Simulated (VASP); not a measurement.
Consider Co(10-10).

The structure is that after relaxation.

The cell holds 12 atoms: 12 Co. Cell: a = 2.488 Å, b = 4.025 Å, c = 26.492 Å, α = 90.0°, β = 90.0°, γ = 90.0°. It derives from Co. 12 layers of hcp Co, cut at this functional's lattice; then relaxed. Vacuum lies along c.

```
Co
1.0
     2.48801    0.00000    0.00000
     0.00000    4.02463    0.00000
     0.00000    0.00000   26.49160
Co
12
Cartesian
  0.0000 0.0000 7.5617
  1.2440 0.0000 9.6403
  1.2440 2.0123 8.1910
  0.0000 0.0000 11.8056
  0.0000 2.0123 10.3557
  1.2440 0.0000 13.9667
  1.2440 2.0123 12.5249
  0.0000 0.0000 16.1359
  0.0000 2.0123 14.6860
  1.2440 0.0000 18.3006
  1.2440 2.0123 16.8513
  0.0000 2.0123 18.9299
```

Computed with VASP 6.6.1: PBE, spin-polarised from a ferromagnetic start; plane waves and PAW (Co). Run with face Co(10-10), PAW datasets (Co), PAW release PBE 64, 12×8×1 k-mesh, ENCUT 320 eV, ISMEAR 1, SIGMA 0.15 eV. The run is spin-polarised. Values taken over the cell's volume include its vacuum. The cells are 1 × 1 and can't reconstruct.

Q: Give the spin moment in the PAW sphere at this level of theory.

The site moments add up to 20.16 μB, near the cell's 19.98 μB; the space between the atoms is polarised against them. Symmetry leaves 6 kinds of site among the 12 atoms, and equivalent atoms carry values of equal size. Of the spin moment in the PAW sphere by atom, the largest in size is 1.80 μB, on Co1.

Spin moment in the PAW sphere by atom:

| atom | spin moment in the PAW sphere (μB) |
| --- | --- |
| Co1 | 1.80 |
| Co2 | 1.66 |
| Co3 | 1.68 |
| Co4 | 1.63 |
| Co5 | 1.66 |
| Co6 | 1.63 |
| Co7 | 1.63 |
| Co8 | 1.66 |
| Co9 | 1.63 |
| Co10 | 1.68 |
| Co11 | 1.66 |
| Co12 | 1.80 |

Wall times in the study that this comes from, which may hold more runs than are used here (VASP, PBE, spin-polarised, Co), all on 4 MPI ranks of AMD EPYC 7R13 (Zen 3), shared host:

| run | atoms | k-mesh | cutoff | wall time |
| --- | --- | --- | --- | --- |
| cell relaxation | 2 | 18×18×10 | 420 eV | 2.1 min |
| SCF | 2 | 21×21×12 | 320 eV | 24 s |
| relaxation of atoms | 8 | 15×15×1 | 320 eV | 2.5 min |
| SCF | 8 | 15×15×1 | 320 eV | 97 s |
| relaxation of atoms | 12 | 12×8×1 | 320 eV | 9.1 min |
| SCF | 12 | 12×8×1 | 320 eV | 4.7 min |

[Lines on the potential files, build, host, timing and source positions are cut from VASP's logs without a mark.]

[Logs are printed without paths, hosts, clocks, repeated set-up lines and the standing remarks that a program may print on its own settings, such as how far it seeks lower states.]

[Hosts, paths, dates, database ids (printed as entryN), source tags and the programs' standing remarks are cut or masked in the printed files.]

[Runs that stopped without an error message from VASP are left out.]

[In band tables of VASP the shares of atoms and orbitals are scaled to a sum of 1 inside the atoms' spheres.]
